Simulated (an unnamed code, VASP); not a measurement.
**Te2Pt (1T-PtTe2 5 layers, AA) in two plane-wave programs**

One calculation is typed for both programs; each brings its own data sets. How far apart do they land? Of the first pair: The structure shown is the start of the unnamed-code relaxation below; VASP solves that cell, so the two are compared at the walk's first step.

Calculated with the unnamed code; plane waves, with VASP 6.6.1 beside it; PBE with D3(BJ).

### Step 1. Set-up

The cell holds 15 atoms: 10 Te and 5 Pt. Cell: a = 4.020 Å, b = 4.020 Å, c = 74.683 Å, α = 90.0°, β = 90.0°, γ = 120.0°. Vacuum lies along c. The height across the vacuum is the one that the program set for its solve, not the one typed.

Coordinates:

```cif
data_structure
_symmetry_space_group_name_H-M 'P 1'
_symmetry_Int_Tables_number 1
_cell_length_a 4.0200
_cell_length_b 4.0200
_cell_length_c 74.6833
_cell_angle_alpha 90.000
_cell_angle_beta 90.000
_cell_angle_gamma 120.000
_cell_volume 1045.22
loop_
_atom_site_label
_atom_site_type_symbol
_atom_site_fract_x
_atom_site_fract_y
_atom_site_fract_z
_atom_site_occupancy
Te1 Te 0.66667 0.33333 0.12051 1
Te2 Te 0.33333 0.66667 0.15329 1
Te3 Te 0.66667 0.33333 0.19748 1
Te4 Te 0.33333 0.66667 0.23026 1
Te5 Te 0.66667 0.33333 0.27445 1
Te6 Te 0.33333 0.66667 0.30723 1
Te7 Te 0.66667 0.33333 0.35142 1
Te8 Te 0.33333 0.66667 0.38420 1
Te9 Te 0.66667 0.33333 0.42839 1
Te10 Te 0.33333 0.66667 0.46117 1
Pt11 Pt 0.00000 0.00000 0.13690 1
Pt12 Pt 0.00000 0.00000 0.21387 1
Pt13 Pt 0.00000 0.00000 0.29084 1
Pt14 Pt 0.00000 0.00000 0.36781 1
Pt15 Pt 0.00000 0.00000 0.44478 1
```

### Step 2. The unnamed code: relaxation, PBE with D3(BJ)

The unnamed code runs on its PAW soft_1 files.

The two programs are compared at the cell with which this relaxation starts, whose forces are those of its first step.

Input file input.yaml:

```yaml
crystal:
  lattice:
    - [4.02, 0.0, 0.0]
    - [-2.01, 3.4814221232, 0.0]
    - [0.0, 0.0, 43.4416338808]
  atoms:
    - { symbol: Te, position: [0.6666666667, 0.3333333333, 0.2071745281] }
    - { symbol: Pt, position: [0.0, 0.0, 0.235354025] }
    - { symbol: Te, position: [0.3333333333, 0.6666666667, 0.263533522] }
    - { symbol: Te, position: [0.6666666667, 0.3333333333, 0.3394975156] }
    - { symbol: Pt, position: [0.0, 0.0, 0.3676770125] }
    - { symbol: Te, position: [0.3333333333, 0.6666666667, 0.3958565094] }
    - { symbol: Te, position: [0.6666666667, 0.3333333333, 0.4718205031] }
    - { symbol: Pt, position: [0.0, 0.0, 0.5] }
    - { symbol: Te, position: [0.3333333333, 0.6666666667, 0.5281794969] }
    - { symbol: Te, position: [0.6666666667, 0.3333333333, 0.6041434906] }
    - { symbol: Pt, position: [0.0, 0.0, 0.6323229875] }
    - { symbol: Te, position: [0.3333333333, 0.6666666667, 0.6605024844] }
    - { symbol: Te, position: [0.6666666667, 0.3333333333, 0.736466478] }
    - { symbol: Pt, position: [0.0, 0.0, 0.764645975] }
    - { symbol: Te, position: [0.3333333333, 0.6666666667, 0.7928254719] }
  periodic: [true, true, false]
kpoints:
  mp_grid: { grid: [9, 9, 1] }
hamiltonian:
  xc: pbe
  dispersion: d3bj
  pseudopotentials: { kind: paw, paw: { folder: soft_1 } }
scf:
  occupations: { method: fermi_dirac, width: 0.05 }
relax:
  f_tol: 0.01
  max_steps: 90
  cell: {}
```

Started as:

```bash
> dft run input.yaml --threads 4 --pin off --max-ram 8192MiB --backend cpu --events-out ev --progress --plain --runs-dir out
```

Numbers of over 12 decimals in the logs are rounded to 6 here.

The log of the run:

```text
Warning: crystal.periodic: the lattice vector that does not repeat stood 0.000° off the slab's normal, 43.442 Å along it as the deck builds it. The run solves the slab on a vector along the normal, 74.683 Å long, with every atom where it was (on the deck's vector they left 18.00 Å outside them, and the widest stretch free of ions among them is 3.30 Å). A fractional position that the run reports is one of the run's ce [...]
crystal.periodic: the lattice vector that does not repeat stood 0.000° off the slab's normal, 43.442 Å along it as the deck builds it. The run solves the slab on a vector along the normal, 74.683 Å long, with every atom where it was (on the deck's vector they left 18.00 Å outside them, and the widest stretch free of ions among them is 3.30 Å). A fractional position that the run reports is one of the run's cell, which [...]
Engine: dft, aarch64-unknown-linux-gnu
Pseudopotentials: kind: paw
Pseudopotential: Te, paw, valence charge 16, recommended cutoff 420 eV (normal), soft_1/Te.paw
Pseudopotential: Pt, paw, valence charge 18, recommended cutoff 420 eV (normal), soft_1/Pt.paw
Functional definition: PBE
  parameter kappa = 0.804
  parameter beta = 0.066725
  exchange = pbe_x(kappa = kappa, mu = beta*pi^2/3)
  correlation = pbe_c(beta = beta)
Crystal: 15 atoms, lattice volume = 1045.216 Å³
Basis set: ecut = 420 eV, 20517 PW (Γ), exchange–correlation on 54×54×1000 points (8 copies of the dense FFT grid, shifted against one another)
[...]
SCF iter   4: F=—  HF=-132437.367949 eV  |F-HF|=—  |Δ(HF+E_count)|=   1.44e-4  Δρ=4.83e-5  dr2=4.92e-5  ethr=4.24e-7  ⟨swp⟩=2.8  Hψ=2584  notcnv=0
SCF iter   5: F=—  HF=-132437.367777 eV  |F-HF|=—  |Δ(HF+E_count)|=   1.72e-4  Δρ=1.56e-5  dr2=6.69e-6  ethr=1.97e-8  ⟨swp⟩=3.1  Hψ=3851  notcnv=0
SCF iter   6: F=—  HF=-132437.367776 eV  |F-HF|=—  |Δ(HF+E_count)|=   1.30e-6  Δρ=3.26e-6  dr2=1.73e-7  ethr=2.67e-9  ⟨swp⟩=3.2  Hψ=3985  notcnv=0
SCF iter   7: F=-132437.367776 eV  HF=-132437.367776 eV  |F-HF|=2.55e-8  |Δ(HF+E_count)|=   4.38e-8  Δρ=8.45e-7  dr2=2.34e-8  ethr=5.04e-11  ⟨swp⟩=7.1  Hψ=7736  notcnv=0
SCF 10 converged in 7 iterations: F = -132437.367776 eV  dr2 = 2.34e-8
relax step  10: F+E_penalty+E_count = -132437.36777561 eV  Δ(F+E_penalty+E_count) = -1.045e-3 eV  max|allowed force component| = 3.490e-2 eV/Å  Δτ_max = 0.0322 Å  P = +0.076 N/m  Ω = 1052.608 Å³  energy of the carried Pulay correction = -8.252e-4 eV  fix = [c, alpha, beta]  reactions: c +0.000 N/m  (7 SCF iters, dr2 threshold 1.26e-7 eV, accepted)
[...]
relax step  11: F+E_penalty+E_count = -132437.36799523 eV  Δ(F+E_penalty+E_count) = -2.196e-4 eV  max|allowed force component| = 2.733e-3 eV/Å  Δτ_max = 0.0094 Å  P = +0.016 N/m  Ω = 1053.648 Å³  energy of the carried Pulay correction = -9.409e-4 eV  fix = [c, alpha, beta]  reactions: c +0.000 N/m  (6 SCF iters, dr2 threshold 7.61e-8 eV, accepted)
[...]
relax step  12: F+E_penalty+E_count = -132437.36880383 eV  Δ(F+E_penalty+E_count) = -8.086e-4 eV  max|allowed force component| = 2.693e-3 eV/Å  Δτ_max = 0.0000 Å  P = -0.003 N/m  Ω = 1053.648 Å³  fix = [c, alpha, beta]  reactions: c -0.000 N/m  stress off target by 3.11e-3 N/m on what of the cell is left free  SCF on the basis re-selected at this cell (its energy is not comparable with the rows above)  (8 SCF iters)
basis re-selected at this cell: Δ(F+E_penalty+E_count) = -8.086e-4 eV, ΔP = -0.019 N/m vs the last step (what re-selecting the basis moved, of the pressure what is left beyond the Pulay correction that the steps carried, after the strain that the cell walked since its last selection, with what the two solves' SCF thresholds leave and, on support functions, any second-order correction that the steps lacked; it is no m [...]
SCF converged after 8 iterations
Free energy (F): -132437.368804 eV
Harris-Foulkes:  -132437.368804 eV  (|F-HF|=4.66e-10)
Internal energy: -132437.326136 eV  (E = F + TS)
E sigma→0 (E₀):  -132437.347470 eV
Entropy (-TS):   -0.042668 eV (-2.845 meV/atom)
Fermi energy:    -4.403880 eV
--- Per-component energies (eV) ---
  E_band       = -8022.494976
  E_kinetic    = 4714.775018
  E_local      = -4115385.309399  (includes V_loc(G=0)·N_el)
  E_nonlocal   = 1670.338902
  E_hartree    = 2054450.679265
  E_xc         = -2392.734337
  E_vxc        = -2384.852259  (∫ρ·V_xc dr)
  E_paw        = -94126.880876  (= ΣΔE_a)
  E_vpaw       = -5538.813424  (= ΣTr[D̂ρ^β])
  E_aug_tail   = 0.006224  (compensation charges beyond the density's cutoff)
  E_ewald      = 2018639.568167
  E_disp       = -7.769098  (pairwise vdW)
  E_smearing   = -0.042668  (= −TS)
  E_closure    = 0.000000  (closes the sum)
  Σ components = -132437.368804   (vs F -132437.368804, Δ=0.00e0)
--- Forces (eV/Å), atoms counted from 1 ---
  atom   1  Te     0.00000000    -0.00000000    -0.00002994
  atom   2  Pt     0.00000000     0.00000000    -0.00117115
  atom   3  Te    -0.00000000    -0.00000000     0.00269302
  atom   4  Te    -0.00000000     0.00000000     0.00113475
  atom   5  Pt     0.00000000     0.00000000    -0.00247946
  atom   6  Te     0.00000000     0.00000000     0.00189178
  atom   7  Te     0.00000000    -0.00000000     0.00019001
  atom   8  Pt     0.00000000     0.00000000     0.00000000
  atom   9  Te    -0.00000000     0.00000000    -0.00019001
  atom  10  Te     0.00000000     0.00000000    -0.00189178
  atom  11  Pt     0.00000000    -0.00000000     0.00247946
  atom  12  Te    -0.00000000    -0.00000000    -0.00113475
  atom  13  Te    -0.00000000     0.00000000    -0.00269302
  atom  14  Pt     0.00000000    -0.00000000     0.00117115
  atom  15  Te     0.00000000     0.00000000     0.00002994
  max |Σ_I F_I| component: 1.39e-17 eV/Å
--- 2D stress c σ (N/m, compression-positive) ---
       -0.003106      -0.000000       0.000000
        0.000000      -0.003106       0.000000
        0.000000       0.000000      -0.000000
  P = ½ c Tr σ = -0.0031 N/m
--- Relaxed structure (11 steps of the walk, 11 accepted, 1 SCFs on fresh bases) ---
  F+E_penalty+E_count = -132437.36880383 eV   max|allowed force component| = 2.693e-3 eV/Å   (the final SCF, on the basis selected at the relaxed cell)
  cell:  # Å, volume = 1053.6480 Å³
    - [4.036183, 0, 0]
    - [-2.018091, 3.495437, 0]
    - [0, 0, 74.683268]
  atoms:
    - { symbol: Te, position: [0.666667, 0.333333, 0.135248] }
    - { symbol: Pt, position: [6.743667965252387e-18, 1.3487335930504776e-17, 0.153889] }
    - { symbol: Te, position: [0.333333, 0.666667, 0.171942] }
    - { symbol: Te, position: [0.666667, 0.333333, 0.204099] }
    - { symbol: Pt, position: [3.3751915918536124e-18, 6.750383183707227e-18, 0.222373] }
    - { symbol: Te, position: [0.333333, 0.666667, 0.240755] }
    - { symbol: Te, position: [0.666667, 0.333333, 0.272495] }
    - { symbol: Pt, position: [0, 0, 0.290839] }
    - { symbol: Te, position: [0.333333, 0.666667, 0.309183] }
    - { symbol: Te, position: [0.666667, 0.333333, 0.340923] }
    - { symbol: Pt, position: [-3.3751915918536124e-18, -6.750383183707226e-18, 0.359306] }
    - { symbol: Te, position: [0.333333, 0.666667, 0.377579] }
    - { symbol: Te, position: [0.666667, 0.333333, 0.409736] }
    - { symbol: Pt, position: [-6.743667965252391e-18, -1.3487335930504773e-17, 0.427789] }
    - { symbol: Te, position: [0.333333, 0.666667, 0.446430] }
```

It took 12 min on 4 threads of Arm Neoverse N1, shared host; peak memory 3.6 GiB.

Reading the cycles: dr2 is the Hartree energy of the density residual (eV), the measure of convergence; HF is the Harris–Foulkes estimate of the energy, which meets the free energy F at convergence.

(Continued in part 2 of 2.)

[Lines on the potential files, build, host, timing and source positions are cut from VASP's logs without a mark.]

[Logs are printed without paths, hosts, clocks, repeated set-up lines and the standing remarks that a program may print on its own settings, such as how far it seeks lower states.]

[Hosts, paths, dates, database ids (printed as entryN), source tags and the programs' standing remarks are cut or masked in the printed files.]

[VASP runs that did not converge can be left out without a line of their own.]
